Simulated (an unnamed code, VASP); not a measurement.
# SiC in two plane-wave programs, part 2 of 2

Aim: how closely do two programs agree when they are given the same cell, functional and k mesh? The cell is generated by rule, not measured, and may not be a known phase. The cell is taken from a series of runs on this material, whose earlier steps may have relaxed, scaled, displaced or heated it; both programs get it as it stands.

VASP 6.6.1 and the unnamed code.

So far: The structure; VASP: zone-centre phonons, LDA.

The structure was built from a prototype and need not be the compound's stable phase.

## (3) the unnamed code: zone-centre phonons, LDA

Level of this step: the unnamed code beside VASP: Kohn-Sham DFT, plane waves, LDA (unnamed code).

The unnamed code runs on its PAW soft_1 files.

The same cell, functional (in two slightly different forms), mesh and smearing now go to the unnamed code, which takes its cutoff from its data sets.

Input file input.yaml:

```yaml
crystal:
  lattice:
    - [4.1399454039, -0.5458535392, 0.0]
    - [-0.5458535392, 4.1399454039, 0.0]
    - [0.0, 0.0, 4.9609981914]
  atoms:
    - { symbol: C, position: [0.0, 0.0, 0.0403486583] }
    - { symbol: C, position: [0.5, 0.5, 0.0403486583] }
    - { symbol: C, position: [0.25, 0.25, 0.2096513417] }
    - { symbol: C, position: [0.75, 0.75, 0.2096513417] }
    - { symbol: Si, position: [0.5, 0.0, 0.4169685101] }
    - { symbol: Si, position: [0.0, 0.5, 0.4169685101] }
    - { symbol: Si, position: [0.75, 0.25, 0.8330314899] }
    - { symbol: Si, position: [0.25, 0.75, 0.8330314899] }
kpoints:
  mp_grid: { grid: [6, 6, 6] }
hamiltonian:
  xc: lda
  pseudopotentials: { kind: paw, paw: { folder: soft_1 }, xc_functional: pbe }
scf:
  occupations: { method: gaussian, width: 0.02 }
output:
  eigenvalues: true
phonons:
  method: dfpt
```

Launch:

```
$ dft run input.yaml --threads 4 --pin off --max-ram 16384MiB --backend cpu --events-out ev --progress --plain --runs-dir out
```

Numbers of over 12 decimals in the logs are rounded to 6 here.

The program printed:

```text
zone centre: on kpoints.mp_grid the ground state, and the responses unless they are solved on pairs of k-points, stand on 80 of the mesh's 216 k-points, reduced under 2 symmetry operations, with k and −k counted as one. Each operation leaves every solved displacement unchanged or reverses it
Engine: dft, aarch64-unknown-linux-gnu
Pseudopotentials: kind: paw
Pseudopotential: C, paw, valence charge 4, recommended cutoff 420 eV (normal), soft_1/C.paw
Pseudopotential: Si, paw, valence charge 4, recommended cutoff 420 eV (normal), soft_1/Si.paw
Functional definition: SPW92
  exchange = slater_x
  correlation = pw_c
Crystal: 8 atoms, lattice volume = 83.549 Å³
Basis set: ecut = 420 eV, 1599 PW (Γ), exchange–correlation on 64×64×72 points (8 copies of the dense FFT grid, shifted against one another)
Bands: 24, of which v1, the nominal top of the filled ones, is band 16 counted from 1 (15 counted from 0)
Symmetry: 16 space group operations
k-points: 80 of 216 (irreducible under 2 space group operations, time reversal used)
Non-local potential: C, projectors of the file, l = 0: 2, l = 1: 2, l = 2: 1
Non-local potential: Si, projectors of the file, l = 0: 2, l = 1: 2, l = 2: 1
PAW form: soft (Blöchl's): semilocal exchange-correlation on the pseudo side does not see the compensation charge
PAW frozen core: C, regenerated for the run's functional, and the local potential with it (the file was generated under x = pbe(κ = 0.804, μ = 0.219515), c = pbe(β = 0.066725))
PAW frozen core: Si, regenerated for the run's functional, and the local potential with it (the file was generated under x = pbe(κ = 0.804, μ = 0.219515), c = pbe(β = 0.066725))
PAW one-centre angular grid: C, 110 points (default); XC on 64 Gauss nodes
PAW one-centre angular grid: Si, 110 points (default); XC on 64 Gauss nodes
Initial density: superposition of atomic densities (chi_scale 0.1, normalization cell, long waves kept (reshape's long-wave potential 0.13 eV rms))
Initial wavefunctions: pseudopotential atomic-orbital guess
Functional: x = slater, c = lda
SCF iter   1: F=—  HF=-3404.468088 eV  |F-HF|=—  |Δ(HF+E_count)|=         —  Δρ=8.32e-2  dr2=6.06e0  ethr=3.10e-3  ⟨swp⟩=7.2  Hψ=11070  notcnv=0
preconditioner: auto → Resta (q_TF=auto, 2.325 Å⁻¹)  ε∞=5.1  [insulator: Δε(μ)=0.069 eV  Ē_g=11.327 eV  σ=0.020 eV  W_gap=0.76  n_scr=20 (ndim 8)  ℏωp=23.0 eV  f_vac=0.000  D(μ)=0.89/eV (n_scr^D=2)  ε∞_Penn≈5.1]
SCF iter   2: F=—  HF=-3402.971833 eV  |F-HF|=—  |Δ(HF+E_count)|=    1.50e0  Δρ=3.62e-2  dr2=8.90e-1  ethr=3.10e-3  ⟨swp⟩=3.0  Hψ=4614  notcnv=0  defer=179
SCF iter   3: F=—  HF=-3402.704224 eV  |F-HF|=—  |Δ(HF+E_count)|=   2.68e-1  Δρ=1.15e-2  dr2=9.12e-2  ethr=2.78e-3  ⟨swp⟩=2.5  Hψ=3127  notcnv=0  defer=182
SCF iter   4: F=—  HF=-3402.677607 eV  |F-HF|=—  |Δ(HF+E_count)|=   2.66e-2  Δρ=1.31e-3  dr2=1.73e-3  ethr=2.85e-4  ⟨swp⟩=3.0  Hψ=3498  notcnv=0  defer=185
SCF iter   5: F=—  HF=-3402.677394 eV  |F-HF|=—  |Δ(HF+E_count)|=   2.13e-4  Δρ=1.95e-4  dr2=3.13e-5  ethr=5.39e-6  ⟨swp⟩=2.5  Hψ=2944  notcnv=0  defer=185
SCF iter   6: F=—  HF=-3402.677398 eV  |F-HF|=—  |Δ(HF+E_count)|=   3.95e-6  Δρ=3.71e-5  dr2=1.41e-6  ethr=9.77e-8  ⟨swp⟩=2.5  Hψ=2937  notcnv=0  defer=185
SCF iter   7: F=—  HF=-3402.677397 eV  |F-HF|=—  |Δ(HF+E_count)|=   4.12e-7  Δρ=4.43e-6  dr2=1.53e-8  ethr=4.42e-9  ⟨swp⟩=2.1  Hψ=2915  notcnv=0  defer=185
SCF iter   8: F=—  HF=-3402.677397 eV  |F-HF|=—  |Δ(HF+E_count)|=   1.00e-9  Δρ=5.36e-7  dr2=1.65e-10  ethr=4.77e-11  ⟨swp⟩=2.2  Hψ=2794  notcnv=0  defer=185
SCF iter   9: F=-3402.677397 eV  HF=-3402.677397 eV  |F-HF|=9.09e-13  |Δ(HF+E_count)|=  3.77e-11  Δρ=4.75e-8  dr2=1.62e-12  ethr=1.00e-12  ⟨swp⟩=13.4  Hψ=11166  notcnv=0
SCF 1 converged in 9 iterations: F = -3402.677397 eV  dr2 = 1.62e-12
  greatest PAW one-centre occupation: 0.646 electrons in one spin orbital (limit 2), on the C atom at site 3 (counted from 0), in its partial waves of l = 0
DFPT response loops at Γ: preconditioner auto → Kerker (q_TF=auto, 2.325 Å⁻¹) (partly filled bands, converged f_vac=0.000); β = 1.00, the filter's whole step (`scf.mixing.beta` (0.50) is not read by the response loops under this deck's `scf.mixing.preconditioner`; to damp them name `kerker` or `kerker_dos`, under which they read `scf.mixing.beta`, and type it under 1.00, their step now; both keys bind the ground state too); Broyden in place of MSR1
SCF converged after 9 iterations
Free energy (F): -3402.677397 eV
Harris-Foulkes:  -3402.677397 eV  (|F-HF|=9.09e-13)
Internal energy: -3402.677078 eV  (E = F + TS)
E sigma→0 (E₀):  -3402.677238 eV
Entropy (-TS):   -0.000320 eV (-0.040 meV/atom)
Fermi energy:    11.419608 eV
--- Per-component energies (eV) ---
  E_band       = 105.240556
  E_kinetic    = 526.817125
  E_local      = -538.451834  (includes V_loc(G=0)·N_el)
  E_nonlocal   = 190.870527
  E_hartree    = 199.530782
  E_xc         = -417.448171
  E_vxc        = -431.958340  (∫ρ·V_xc dr)
  E_paw        = -2308.746861  (= ΣΔE_a)
  E_vpaw       = -41.098694  (= ΣTr[D̂ρ^β])
  E_aug_tail   = 0.000209  (compensation charges beyond the density's cutoff)
  E_ewald      = -1055.837509
  E_core_change = 0.588653  (= ΣΔE_core)
  E_smearing   = -0.000320  (= −TS)
  E_closure    = -0.000000  (closes the sum)
  Σ components = -3402.677397   (vs F -3402.677397, Δ=0.00e0)
--- Band table (eV; the first three rows and the last of 80) ---
  k-point 0: bands = [... 12 lower, 6.9897, 8.3427, 9.8390, 9.8911, 10.4564, 10.4564, 10.8924, 12.4188, ... 4 higher]
  k-point 1: bands = [... 12 lower, 6.4377, 7.6415, 9.4592, 9.7378, 11.2375, 11.2375, 11.7310, 12.8122, ... 4 higher]
  k-point 2: bands = [... 12 lower, 6.1314, 6.4243, 8.8996, 9.9776, 12.6980, 12.7570, 12.7570, 13.7990, ... 4 higher]
  k-point 79: bands = [... 12 lower, 7.7424, 7.7424, 8.4747, 10.6367, 10.7312, 11.5777, 11.5777, 15.3736, ... 4 higher]
--- Phonons (Γ-DFPT): 4 representative perturbations + reference, on 80 of 216 k-points (Σ response iterations 12) ---
  k mesh reduced under 2 symmetry operations, with k and −k counted as one. Each operation leaves every solved displacement unchanged or reverses it
  ASR residual: 2.030e-5 → 0.000e0 eV/Å²; symmetrization residual: 3.723e-7 eV/Å²
  ASR residual per site (eV/Å²): 2.03e-5 2.03e-5 2.03e-5 2.03e-5 7.08e-6 7.08e-6 7.08e-6 7.08e-6
  Γ frequencies (cm⁻¹): 0.00 0.00 0.00 197.30 197.30 256.79 263.63 365.81 375.94 375.94 453.86 464.12 464.12 514.57 589.61 589.61 612.08 655.39 655.39 749.81 951.78 951.78 1014.98 1090.75
  non-analytic LO–TO correction: not included (Born effective charges unavailable; polar crystals: no LO–TO splitting at Γ)
```

Elapsed: 19 s, on 4 threads of Arm Neoverse V1, shared host; peak memory 0.78 GiB.

The column dr2 measures how far the density is from self-consistency, as an energy; F and HF (Harris–Foulkes) agree once it is small.

## (4) Comparison

Known differences besides the potentials themselves: the two LDA forms differ slightly; the cutoff is 420 eV in the unnamed code and 600 eV in VASP; VASP's log shows a relativistic correction to its local exchange, the unnamed code's none. Total energies have different zeros and are not compared.

Compared:

```
                    quantity  unnamed   VASP  difference
  optical mode 1 to 2 (cm⁻¹)   197.3   198.8     -0.73 %
       optical mode 3 (cm⁻¹)   256.8   256.4     +0.17 %
       optical mode 4 (cm⁻¹)   263.6   265.0     -0.52 %
       optical mode 5 (cm⁻¹)   365.8   365.6     +0.06 %
  optical mode 6 to 7 (cm⁻¹)   375.9   376.2     -0.07 %
       optical mode 8 (cm⁻¹)   453.9   453.9     -0.02 %
 optical mode 9 to 10 (cm⁻¹)   464.1   464.6     -0.10 %
      optical mode 11 (cm⁻¹)   514.6   515.5     -0.19 %
optical mode 12 to 13 (cm⁻¹)   589.6   589.0     +0.11 %
      optical mode 14 (cm⁻¹)   612.1   614.3     -0.37 %
optical mode 15 to 16 (cm⁻¹)   655.4   654.9     +0.07 %
      optical mode 17 (cm⁻¹)   749.8   749.0     +0.11 %
optical mode 18 to 19 (cm⁻¹)   951.8   959.2     -0.77 %
      optical mode 20 (cm⁻¹)  1015.0  1016.6     -0.16 %
      optical mode 21 (cm⁻¹)  1090.8  1103.7     -1.18 %
```

Modes are paired by rising frequency, not by their patterns, so a pair may set unlike modes beside each other; they are those without the splitting of longitudinal modes.

## (5) Summary of results

```json
{"r.m.s. difference of the optical zone-centre modes, each program's sorted by frequency (zone-centre phonons, LDA)": "3.7 cm⁻¹", "difference in optical mode 21 (zone-centre phonons, LDA)": "-1.2 %"}
```

**Reading.** The r.m.s. difference of the optical zone-centre modes, each program's sorted by frequency is 3.7 cm⁻¹ (zone-centre phonons, LDA). Among the rows given in per cent, the largest difference of the zone-centre phonons, LDA pair is in optical mode 21, -1.2 %. How closely two codes agree says nothing of how well the functional describes the real material.

[Lines on the potential files, build, host, timing and source positions are cut from VASP's logs without a mark.]

[Logs are printed without paths, hosts, clocks, repeated set-up lines and the standing remarks that a program may print on its own settings, such as how far it seeks lower states.]

[Hosts, paths, dates, database ids (printed as entryN), source tags and the programs' standing remarks are cut or masked in the printed files.]

[VASP runs that did not converge can be left out without a line of their own.]
